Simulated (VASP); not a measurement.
Data:

```
CELL_PARAMETERS angstrom
      0.00000     3.00923     3.00923
      3.00923     0.00000     3.00923
      3.00923     3.00923     0.00000
ATOMIC_POSITIONS crystal
  Sr 0.00000 0.00000 0.00000
```

The numbers are results of PBE GGA, VASP's PBE PAW potentials (set 64) (plane waves; VASP), not measurements. Settings: 480 eV cut-off, 8×8×8 Γ-centred mesh, Gaussian smearing of 0.050 eV, potentials Sr_sv.

Stress in GPa, positive for a compressed cell; the cube axes lie along x, y and z, and the ions stay on their sites.

```json
[
 {"strain": "none", "σxx": "0.00", "σyy": "0.00", "σzz": "0.00"},
 {"strain": "εxx = -0.5 %", "σxx": "0.08", "σyy": "0.05", "σzz": "0.05"},
 {"strain": "εxx = +1.5 %, εyy = +1.5 %, εzz = +1.5 %", "σxx": "-0.50", "σyy": "-0.50", "σzz": "-0.50"},
 {"strain": "εxx = +2.0 %, εyy = +2.0 %, εzz = +2.0 %", "σxx": "-0.65", "σyy": "-0.65", "σzz": "-0.65"},
 {"strain": "εyy = +1.0 %, εzz = +1.0 %", "σxx": "-0.19", "σyy": "-0.26", "σzz": "-0.26"},
 {"strain": "εyy = +1.5 %", "σxx": "-0.14", "σyy": "-0.25", "σzz": "-0.14"}
]
```

**Question.** Fit C11 and C12 to these rows, and predict the stress for εxx = +3.0 %, εyy = +3.0 %.

**Answer.** Least squares on Δσ_i = −C11 ε_i − C12 (ε_j + ε_k) over all components shown gives C11 = 16 GPa and C12 = 9 GPa, and so σxx, σyy, σzz = -0.73, -0.73, -0.52 GPa. The run gave -0.71, -0.71, -0.53 GPa; the difference holds the non-linear terms and numerical noise.

Left out are shears, moved atoms, failed runs and, from the fit, strains over 2.5 %.

The compound is Sr in the fcc structure.
